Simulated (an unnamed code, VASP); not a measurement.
## SbBr in VASP and in the unnamed code

INCAR

```
  PREC = Accurate
  ENCUT = 600
  EDIFF = 1E-7
  ISMEAR = 0
  SIGMA = 0.1
  LREAL = False
  LASPH = True
  NELM = 80
  ALGO = Normal
  ISIF = 3
  LWAVE = False
  LCHARG = False
  GGA = PE
  IBRION = 2
  NSW = 90
  EDIFFG = -0.04
```

File KPOINTS:

```
Automatic mesh
0
Gamma
  4 4 4
```

Contents of POSCAR:

```
SbBr
1.0
    4.1703108300      0.0000000000      0.0000000000
    0.0000000000      4.1703108300      0.0000000000
    0.0000000000      0.0000000000      4.1703108300
Sb Br
1 1
Direct
    0.0000000000      0.0000000000      0.0000000000
    0.5000000000      0.5000000000      0.5000000000
```

Input for the unnamed code:

```yaml
crystal:
  lattice:
    - [4.17031083, 0.0, 0.0]
    - [0.0, 4.17031083, 0.0]
    - [0.0, 0.0, 4.17031083]
  atoms:
    - { symbol: Sb, position: [0.0, 0.0, 0.0] }
    - { symbol: Br, position: [0.5, 0.5, 0.5] }
basis:
  ecutwfc: 420
kpoints:
  mp_grid: { grid: [4, 4, 4] }
hamiltonian:
  xc: pbe
scf:
  occupations: { method: gaussian, width: 0.1 }
  lower_state_search: "off"
output:
  forces: true
  stress: true
  eigenvalues: true
relax:
  adjacent_minimum: "off"
  f_tol: 0.04
  max_steps: 70
  cell: { stress_tol: 0.4 }
```

Alike in both runs: task relaxation of cell and atoms; functional PBE; k mesh 4 × 4 × 4; occupations gaussian, width 0.1 eV; no spin polarisation.

|  | VASP | unnamed code |
| --- | --- | --- |
| version | VASP 6.6.1 | unnamed code |
| potentials or method | VASP PAW PBE potentials, release 64 (Sb, Br) | scalar-relativistic, plane waves, PAW |
| plane-wave cutoff (eV) | 600 | 420 |
| valence electrons in the cell | 12 | 22 |

|  | VASP | unnamed code | unnamed code less VASP |
| --- | --- | --- | --- |
| gap on the k mesh at the Fermi level, each at its own relaxed structure (eV) | none | none | - |
| relaxed volume (Å³/atom) | 26.70 | 26.76 | +0.054 |
| relaxed cell length with the largest relative difference (Å) | 3.766 | 3.768 | +0.0025 |
| energy change over the relaxation (meV/atom) | -264 | -259 | +5.0 |

A gap of «none» marks a metal or a gap that the smearing closes. The two sets of potentials don't hold the same shells in valence.

Caveats: the k mesh is coarse (spacing up to 0.38 Å⁻¹), so the values aren't converged; the volume moved by over 15 % (VASP). Spin-orbit coupling is left out, which matters for the levels of Sb.

Cost of the runs:

|  | VASP | unnamed code |
| --- | --- | --- |
| wall time | not given | 11 s |
| run on | 1 core | 1 thread |
| processor | AMD EPYC 9R14 (Zen 4) | AMD EPYC 7571 |
| launch command | `mpirun -np 1 vasp_std > vasp.out` | `dft run input.yaml --threads 1 --pin off --max-ram 2560MiB --backend cpu --events-out ev --progress --plain --runs-dir out` |

Each time is that of a single run on a shared host, so it is rough. The unnamed code's time covers its whole relaxation, of 4 steps. The unnamed code was a development build. These times show the scale of the cost.
